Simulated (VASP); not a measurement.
Consider the following.

```yaml
crystal:
  lattice:
    - [3.32647, 0.00000, 0.00000]
    - [-1.66323, 2.88081, 0.00000]
    - [0.00000, 0.00000, 5.45620]
  atoms:
    - { symbol: In, position: [0.00000, 0.00000, 0.99712] }
    - { symbol: Ga, position: [0.66667, 0.33333, 0.49592] }
    - { symbol: N, position: [0.66667, 0.33333, 0.14604] }
    - { symbol: N, position: [0.00000, 0.00000, 0.60252] }
```

Method: LDA (Ceperley-Alder, Perdew-Zunger), VASP's LDA PAW potentials (set 64) (plane waves; VASP 6.6.1). Numerical set-up: 520 eV cut-off, Gaussian smearing of 0.050 eV, potentials In_d Ga_d N.

Unless said otherwise, spin-orbit coupling is left out, though it shifts the bands of the heavy elements here.

Q: Give the energies of bands 13 to 21 at the high-symmetry points, in eV from the valence-band maximum.

A: 
```
band      Γ      M      K      A      L      H
----  -----  -----  -----  -----  -----  -----
13    -6.87  -6.30  -5.64  -4.15  -6.64  -6.27
14    -1.29  -5.02  -5.09  -3.69  -5.95  -5.55
15    -1.29  -4.09  -4.77  -1.04  -2.32  -4.27
16    -0.34  -2.83  -3.03  -1.04  -2.28  -3.68
17     0.00  -2.27  -2.87  -0.27  -1.73  -1.90
18     0.00  -0.95  -2.52  -0.27  -1.57  -1.35
19     0.45   4.00   4.50   2.64   3.28   5.41
20     3.36   4.93   6.28   3.28   3.79   5.43
21     7.48   5.04   6.38   6.52   6.35   5.80
```

The gap is direct, 0.45 eV, from the valence maximum at Γ to the conduction minimum at Γ.

The structure comes from a computed database's InGaN2 entry (P3m1); how it stands against other phases isn't given here. It was relaxed first, which changed the volume by -6 %.
